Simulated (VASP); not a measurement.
**LiF (Griceite): structure and properties in VASP**

Wanted: the relaxed cell of LiF (Griceite) and its properties. The steps: relaxing cell and atoms (r2SCAN + rVV10), second relaxation, density, ELF and potential (r2SCAN + rVV10), band structure (r2SCAN + rVV10), density of states (r2SCAN + rVV10), optical spectrum (r2SCAN + rVV10), volume scan with r2SCAN + rVV10, fit for r2SCAN + rVV10 and vibrations at Γ (r2SCAN + rVV10). The start is a cell from a database of measured crystal structures.

Method: r2SCAN with rVV10; plane waves and PAW (Li_sv, F), in VASP 6.6.1.

### Step 1. Set-up

Before any relaxation, the start is as follows. Symmetry: Fm-3m, No. 225, cubic system. The conventional cell has a = 4.028 Å, b = 4.028 Å, c = 4.028 Å, α = 90.00°, β = 90.00°, γ = 90.00°. Li has 6 F at 2.01 Å nearest. Nearest to F lie 6 Li at 2.01 Å. Farther neighbours and most contacts between anions are not listed.

### Step 2. Relaxing cell and atoms (r2SCAN + rVV10)

Properties are meant for the cell that this level of theory prefers, so cell and atoms are relaxed first (ISIF = 3) until forces and stress are small; EDIFFG sets the threshold. r2SCAN adds the kinetic-energy density, costs more than a GGA and is run with LASPH. LUSE_VDW switches on a nonlocal correlation term for dispersion.

INCAR

```
SYSTEM = LiF
PREC = Accurate
ENCUT = 650
EDIFF = 1E-06
NELM = 100
ISMEAR = 0
SIGMA = 0.05
LREAL = .FALSE.
ALGO = Normal
METAGGA = R2SCAN
LUSE_VDW = .TRUE.
IVDW_NL = 2
BPARAM = 11.95
CPARAM = 0.0093
LASPH = .TRUE.
NBANDS = 11
LORBIT = 11
LWAVE = .FALSE.
LCHARG = .FALSE.
KPAR = 2
IBRION = 2
NSW = 60
ISIF = 3
EDIFFG = -0.01
```

POSCAR

```
LiF
1.0
    0.0000000000      2.0140000000      2.0140000000
    2.0140000000      0.0000000000      2.0140000000
    2.0140000000      2.0140000000      0.0000000000
Li F
1 1
Direct
    0.0000000000      0.0000000000      0.0000000000
    0.5000000000      0.5000000000      0.5000000000
```

KPOINTS

```
Automatic mesh
0
Gamma
10 10 10
0 0 0
```

Potentials, in the order of the species: Li_sv and F (PBE family, release 64).

Started as:

```
> mpirun -np 2 vasp_std
```

Log:

```text
[banner, memory and clock lines left out]
running    2 mpi-ranks, on    1 nodes
 distrk:  each k-point on    1 cores,    2 groups
 distr:  one band on    1 cores,    1 groups

 POSCAR found type information on POSCAR LiF
 POSCAR found :  2 types and       2 ions
|                                                                             |
|               ----> ADVICE to this user running VASP <----                  |
|                                                                             |
|     You have switched on vdW-DFT.                                           |
|     This routine was written and supplied by Jiri Klimes. We recommend      |
|     that you carefully read and cite the following publications:            |
|       J. Klimes, D.R. Bowler, A. Michelides                                 |
|          J. Phys.: Cond Matt. 22 022201 (2010)                              |
|       J. Klimes, D.R. Bowler, A. Michelides                                 |
|          Phys. Rev. B. 83, 195131 (2011)                                    |
|     and references therein.                                                 |
|                                                                             |

|                                                                             |
|               ----> ADVICE to this user running VASP <----                  |
|                                                                             |
|     You enforced a specific xc type in the INCAR file but a different       |
|     [... a line on the potential file left out ...]
|     I HOPE YOU KNOW WHAT YOU ARE DOING!                                     |
|                                                                             |

 LDA part: xc-table for (None), standard interpolation
 POSCAR, INCAR and KPOINTS ok, starting setup
 FFT: planning ... GRIDC
 FFT: planning ... GRID_SOFT
 FFT: planning ... GRID
 WAVECAR not read
 entering main loop
       N       E                     dE             d eps       ncg     rms          rms(c)
Total rVV10 correction in eV:      0.2955758    10.0006423
Total rVV10 correction in eV:      0.2955758    10.0006423
DAV:   1     0.340130850840E+02    0.34013E+02   -0.63442E+03  1050   0.111E+03
DAV:   2    -0.132488608272E+02   -0.47262E+02   -0.46293E+02  1157   0.222E+02
DAV:   3    -0.146278609950E+02   -0.13790E+01   -0.13723E+01  1439   0.339E+01
DAV:   4    -0.146447175576E+02   -0.16857E-01   -0.16854E-01  1269   0.368E+00
DAV:   5    -0.146449861562E+02   -0.26860E-03   -0.26859E-03  1415   0.283E-01    0.382E+00
Total rVV10 correction in eV:      0.3096075    10.0006415
Total rVV10 correction in eV:      0.3096075    10.0006415
DAV:   6    -0.115833254548E+02    0.30617E+01   -0.70022E-01  1063   0.664E+00    0.152E+00
Total rVV10 correction in eV:      0.3212724    10.0006415
Total rVV10 correction in eV:      0.3212724    10.0006415
DAV:   7    -0.115797813333E+02    0.35441E-02   -0.48524E-01  1208   0.521E+00    0.120E+00
Total rVV10 correction in eV:      0.3196490    10.0006415
Total rVV10 correction in eV:      0.3196490    10.0006415
DAV:   8    -0.117088134190E+02   -0.12903E+00   -0.10538E+00  1097   0.753E+00    0.254E+00
Total rVV10 correction in eV:      0.3269586    10.0006415
Total rVV10 correction in eV:      0.3269586    10.0006415
DAV:   9    -0.115790196762E+02    0.12979E+00   -0.69938E-01  1112   0.580E+00    0.110E-01
Total rVV10 correction in eV:      0.3267509    10.0006415
Total rVV10 correction in eV:      0.3267509    10.0006415
DAV:  10    -0.115783849215E+02    0.63475E-03   -0.58851E-03  1220   0.889E-01    0.974E-02
Total rVV10 correction in eV:      0.3270843    10.0006415
Total rVV10 correction in eV:      0.3270843    10.0006415
DAV:  11    -0.115784025607E+02   -0.17639E-04   -0.64008E-05  1326   0.101E-01    0.675E-02
Total rVV10 correction in eV:      0.3268922    10.0006415
Total rVV10 correction in eV:      0.3268922    10.0006415
DAV:  12    -0.115783385968E+02    0.63964E-04   -0.54705E-04  1196   0.166E-01    0.574E-03
Total rVV10 correction in eV:      0.3269214    10.0006415
Total rVV10 correction in eV:      0.3269214    10.0006415
DAV:  13    -0.115783395306E+02   -0.93378E-06   -0.57400E-06  1271   0.242E-02
Total rVV10 correction in eV:      0.3269337    10.0006415
Total rVV10 correction in eV:      0.3269337    10.0006415
Total rVV10 correction in eV:      0.3269298    10.0006415
Total rVV10 correction in eV:      0.3269298    10.0006415
   1 F= -.11578340E+02 E0= -.11578340E+02  d E =-.115783E+02
 curvature:   0.00 expect dE= 0.000E+00 dE for cont linesearch  0.000E+00
 trial: gam= 0.00000 g(F)=  0.248E-59 g(S)=  0.136E-01 ort = 0.000E+00 (trialstep = 0.100E+01)
 search vector abs. value=  0.136E-01
 bond charge predicted
       N       E                     dE             d eps       ncg     rms          rms(c)
Total rVV10 correction in eV:      0.3274055    10.0006415
Total rVV10 correction in eV:      0.3274055    10.0006415
DAV:   1    -0.116761675007E+02   -0.97829E-01   -0.16583E+00  1061   0.118E+01    0.238E+00
Total rVV10 correction in eV:      0.3236574    10.0006420
Total rVV10 correction in eV:      0.3236574    10.0006420
DAV:   2    -0.115918043780E+02    0.84363E-01   -0.37115E-01  1157   0.452E+00    0.514E-01
Total rVV10 correction in eV:      0.3236935    10.0006420
Total rVV10 correction in eV:      0.3236935    10.0006420
DAV:   3    -0.115895534411E+02    0.22509E-02   -0.55528E-03  1200   0.833E-01    0.253E-01
Total rVV10 correction in eV:      0.3239042    10.0006420
Total rVV10 correction in eV:      0.3239042    10.0006420
DAV:   4    -0.115885699007E+02    0.98354E-03   -0.76986E-04  1466   0.272E-01    0.302E-02
Total rVV10 correction in eV:      0.3238604    10.0006420
Total rVV10 correction in eV:      0.3238604    10.0006420
DAV:   5    -0.115885609646E+02    0.89361E-05   -0.73767E-05  1208   0.794E-02    0.433E-03
Total rVV10 correction in eV:      0.3238569    10.0006420
Total rVV10 correction in eV:      0.3238569    10.0006420
DAV:   6    -0.115885677346E+02   -0.67700E-05   -0.20914E-06  1373   0.171E-02    0.147E-03
Total rVV10 correction in eV:      0.3238569    10.0006420
Total rVV10 correction in eV:      0.3238569    10.0006420
DAV:   7    -0.115885680025E+02   -0.26794E-06   -0.97320E-08   733   0.299E-03
Total rVV10 correction in eV:      0.3238555    10.0006420
Total rVV10 correction in eV:      0.3238555    10.0006420
Total rVV10 correction in eV:      0.3238544    10.0006420
Total rVV10 correction in eV:      0.3238544    10.0006420
   2 F= -.11588568E+02 E0= -.11588568E+02  d E =-.102285E-01
[...]
3 F= -.11590411E+02 E0= -.11590411E+02  d E =-.120711E-01
 curvature:  -0.75 expect dE=-0.160E-03 dE for cont linesearch -0.160E-03
 ZBRENT: extrapolating
 opt :   1.6643  next Energy=   -11.590577 (dE=-0.122E-01)
 bond charge predicted
       N       E                     dE             d eps       ncg     rms          rms(c)
Total rVV10 correction in eV:      0.3224726    10.0006423
Total rVV10 correction in eV:      0.3224726    10.0006423
DAV:   1    -0.115939319451E+02   -0.35214E-02   -0.63824E-02  1076   0.231E+00    0.466E-01
Total rVV10 correction in eV:      0.3217372    10.0006424
Total rVV10 correction in eV:      0.3217372    10.0006424
DAV:   2    -0.115907438542E+02    0.31881E-02   -0.13993E-02  1157   0.880E-01    0.101E-01
Total rVV10 correction in eV:      0.3217339    10.0006424
Total rVV10 correction in eV:      0.3217339    10.0006424
DAV:   3    -0.115906509291E+02    0.92925E-04   -0.22938E-04  1182   0.167E-01    0.486E-02
Total rVV10 correction in eV:      0.3217708    10.0006424
Total rVV10 correction in eV:      0.3217708    10.0006424
DAV:   4    -0.115906091458E+02    0.41783E-04   -0.24646E-05  1394   0.528E-02    0.594E-03
Total rVV10 correction in eV:      0.3217633    10.0006424
Total rVV10 correction in eV:      0.3217633    10.0006424
DAV:   5    -0.115906084901E+02    0.65567E-06   -0.25245E-06  1167   0.150E-02
Total rVV10 correction in eV:      0.3217630    10.0006424
Total rVV10 correction in eV:      0.3217630    10.0006424
Total rVV10 correction in eV:      0.3217628    10.0006424
Total rVV10 correction in eV:      0.3217628    10.0006424
   4 F= -.11590608E+02 E0= -.11590608E+02  d E =-.122690E-01
 curvature:  -0.78 expect dE=-0.778E-06 dE for cont linesearch -0.778E-06
 trial: gam=-0.00846 g(F)=  0.546E-60 g(S)=  0.994E-06 ort = 0.116E-03 (trialstep = 0.113E+01)
 search vector abs. value=  0.172E-09
 reached required accuracy - stopping structural energy minimisation
```

Elapsed: 54 s, on 2 MPI ranks of Intel Xeon 6975P-C (Granite Rapids), shared host; peak memory 0.4 GiB; 1.8 min of CPU time.

The logs omit lines about the potential files and the build; timing stands in the text.

From OUTCAR (step 2):

```text
ion  position               nearest neighbor table
   1  0.000  0.000  0.000-   2 2.01   2 2.01   2 2.01   2 2.01   2 2.01   2 2.01
   2  0.500  0.500  0.500-   1 2.01   1 2.01   1 2.01   1 2.01   1 2.01   1 2.01

  LATTYP: Found a face centered cubic cell.
 ALAT       =     4.0280000000

 Subroutine GETGRP returns: Found 48 space group operations
 (whereof 48 operations were pure point group operations)

The static configuration has the point symmetry O_h .

 Found     47 irreducible k-points:

   k-points           NKPTS =     47   k-points in BZ     NKDIM =     47   number of bands    NBANDS=     11

   dimension x,y,z NGX =    24 NGY =   24 NGZ =   24
   dimension x,y,z NGXF=    48 NGYF=   48 NGZF=   48

   ENCUT  =  650.0 eV  47.77 Ry    6.91 a.u.   5.92  5.92  5.92*2*pi/ulx,y,z

   NELECT =      10.0000    total number of electrons

 k-points in reciprocal lattice and weights: Automatic mesh
   0.00000000  0.00000000  0.00000000       0.001
   0.10000000  0.00000000  0.00000000       0.008
   0.20000000  0.00000000  0.00000000       0.008
   0.30000000  0.00000000  0.00000000       0.008
   0.40000000  0.00000000  0.00000000       0.008
   0.50000000  0.00000000  0.00000000       0.004
   0.10000000  0.10000000  0.00000000       0.006
   0.20000000  0.10000000  0.00000000       0.024
   0.30000000  0.10000000  0.00000000       0.024
[...]
-0.30000000  0.40000000  0.20000000       0.024
  -0.30000000  0.50000000  0.20000000       0.012

 average (electrostatic) potential at core
       1 -64.9562       2 -81.0021

 E-fermi :  -1.1050

 k-point     1 :       0.0000    0.0000    0.0000
  band No.  band energies     occupation
      1     -43.2354      2.00000
      2     -22.5674      2.00000
      3      -1.3249      2.00000
      4      -1.3249      2.00000
      5      -1.3249      2.00000
      6       9.4041      0.00000
      7      24.6427      0.00000
      8      24.6427      0.00000
      9      24.6427      0.00000
     10      25.4492      0.00000
    ...

 k-point     2 :       0.1000    0.0000    0.0000
  band No.  band energies     occupation
      1     -43.2285      2.00000
      2     -22.5271      2.00000
      3      -1.6225      2.00000
      4      -1.3513      2.00000
      5      -1.3513      2.00000
      6       9.6851      0.00000
      7      21.7794      0.00000
      8      23.6212      0.00000
      9      23.6215      0.00000
     10      26.1117      0.00000
    ...

 k-point     3 :       0.2000    0.0000    0.0000
  band No.  band energies     occupation
      1     -43.2104      2.00000
      2     -22.4189      2.00000
      3      -2.3447      2.00000
      4      -1.4189      2.00000
      5      -1.4189      2.00000
      6      10.2925      0.00000
      7      19.2104      0.00000
      8      22.0446      0.00000
      9      22.0448      0.00000
     10      27.3757      0.00000
    ...

  Total       -0.0037065     -0.0037065     -0.0037065      0.0000000      0.0000000     -0.0000000
  in kB       -0.3831529     -0.3831529     -0.3831529      0.0000000      0.0000000     -0.0000000
  external PRESSURE =      -0.3831529 kB  Pullay stress =       0.0000000 kB

  energy-cutoff  :      650.00
  volume of cell :       15.50
      direct lattice vectors                 reciprocal lattice vectors
     0.000000000  1.978895020  1.978895020    -0.252666258  0.252666258  0.252666258
     1.978895020  0.000000000  1.978895020     0.252666258 -0.252666258  0.252666258
     1.978895020  1.978895020  0.000000000     0.252666258  0.252666258 -0.252666258

 POSITION                                       TOTAL-FORCE (eV/Angst)
 -----------------------------------------------------------------------------------
      1.97890      1.97890      0.00000         0.000000      0.000000     -0.000000
      1.97890      1.97890      1.97890        -0.000000     -0.000000      0.000000
 -----------------------------------------------------------------------------------
    total drift:                                0.000000     -0.000000      0.000000

  FREE ENERGIE OF THE ION-ELECTRON SYSTEM (eV)
  ---------------------------------------------------
  free  energy   TOTEN  =       -11.5906084901 eV

  energy  without entropy=      -11.5906084901  energy(sigma->0) =      -11.59060849

 reached required accuracy - stopping structural energy minimisation

 total charge
# of ion       s       p       d       tot
------------------------------------------
    1        2.016   0.016   0.000   2.032
    2        1.727   4.448   0.000   6.175
--------------------------------------------------
tot          3.743   4.464   0.000   8.207

[... 3 further parts left out ...]
```

CONTCAR:

```
LiF
   1.00000000000000
     0.0000000000000000    1.9788950195340012    1.9788950195340012
     1.9788950195340012    0.0000000000000000    1.9788950195340012
     1.9788950195340012    1.9788950195340012    0.0000000000000000
  Li              F
     1     1
Direct
     0.0000000000000000    0.0000000000000000    1.0000000000000000
     0.5000000000000000    0.5000000000000000    0.5000000000000000
```

The gap is read on the k-mesh alone, so it is an upper bound where the band edges lie off the mesh. The PAW data sets were made with PBE, which is usual practice but a small mismatch for other functionals. The run keeps the 48 symmetry operations of its start, so it cannot find a distortion of lower symmetry.

Relaxation path:

| step | energy less that of the first step (eV) | largest force (eV/Å) | pressure (GPa) | volume (Å³) |
| --- | --- | --- | --- | --- |
| 1 | 0.0000 | 0.0000 | -4.26 | 16.34 |
| 2 | -0.0102 | 0.0000 | -1.87 | 15.83 |
| 3 | -0.0121 | 0.0000 | -0.56 | 15.60 |
| 4 | -0.0123 | 0.0000 | -0.04 | 15.50 |

| conventional cell, symmetrised | before | after | change |
| --- | --- | --- | --- |
| a (Å) | 4.028 | 3.958 | -1.7 % |
| b (Å) | 4.028 | 3.958 | -1.7 % |
| c (Å) | 4.028 | 3.958 | -1.7 % |
| volume (Å³/atom) | 8.17 | 7.75 | -5.1 % |

The relaxed structure:

```xyz
2
Lattice="0.0000 1.9789 1.9789 1.9789 0.0000 1.9789 1.9789 1.9789 0.0000" Properties=species:S:1:pos:R:3 pbc="T T T"
Li    0.0000    0.0000    0.0000
F     1.9789    1.9789    1.9789
```

Numbers from this step:

```
electrons                       : 10
bands                           : 11
irreducible k-points            : 47
symmetry operations             : 48
free energy (TOTEN)             : -11.59 eV
Fermi energy                    : -1.105 eV
pressure                        : -0.03832 GPa
metallic                        : no
valence top at k                : 0, 0, 0
conduction bottom at k          : 0, 0, 0
least direct gap at k           : 0, 0, 0
SCF cycles over all ionic steps : 32
gap on the k-mesh               : 10.73 eV
least direct gap on the k-mesh  : 10.73 eV
```

It ends with forces that vanish by symmetry and a pressure of -0.04 GPa. The volume lies -5.1 % from that of the database's start, which holds the thermal and zero-point expansion of its experiment.

(Part 1 of 6 ends here.)

[Lines on the potential files, build, host, timing and source positions are cut from VASP's logs without a mark.]

[Logs are printed without paths, hosts, clocks, repeated set-up lines and the standing remarks that a program may print on its own settings, such as how far it seeks lower states.]

[Hosts, paths, dates, database ids (printed as entryN), source tags and the programs' standing remarks are cut or masked in the printed files.]

[A measured line is paired with the nearest computed mode of its activity, which favours agreement.]

[In band tables of VASP the shares of atoms and orbitals are scaled to a sum of 1 inside the atoms' spheres.]
